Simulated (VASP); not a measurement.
Data:

```
CELL_PARAMETERS angstrom
      0.00000     1.93611     1.93611
      1.93611     0.00000     1.93611
      1.93611     1.93611     0.00000
ATOMIC_POSITIONS crystal
  Ir 0.00000 0.00000 0.00000
```

Computed with PBE GGA, VASP's PBE PAW potentials (set 64) (plane waves; VASP 6.6.1). Settings: 480 eV cut-off, 16×16×16 Γ-centred mesh, first-order Methfessel-Paxton smearing of 0.10 eV, potentials Ir.

Stress in GPa, positive for a compressed cell; the cube axes lie along x, y and z, and the ions stay on their sites.

```tsv
strain	σxx	σyy	σzz
none	0.25	0.25	0.25
εxx = +1.5 %, εzz = +1.5 %	-10.95	-6.20	-10.95
εxx = +2.0 %, εyy = +2.0 %, εzz = +2.0 %	-17.60	-17.60	-17.60
```

**Question.** Fit C11 and C12 to these rows, and predict the stress for εxx = -4.0 %, εyy = -4.0 %, εzz = -4.0 %.

**Answer.** Least squares on Δσ_i = −C11 ε_i − C12 (ε_j + ε_k) over all components shown gives C11 = 513 GPa and C12 = 197 GPa, and so σxx, σyy, σzz = 36.50, 36.50, 36.50 GPa. The run gave 58.87, 58.87, 58.87 GPa; the difference is mostly non-linear: the fit rests on stretched cells only, where the crystal is softer, so its C11 and C12 are effective values below those at zero strain, and compression stiffens the crystal further.

Left out are shears, moved atoms, failed runs and, from the fit, strains over 2.5 %.

The compound is Ir in the fcc structure.
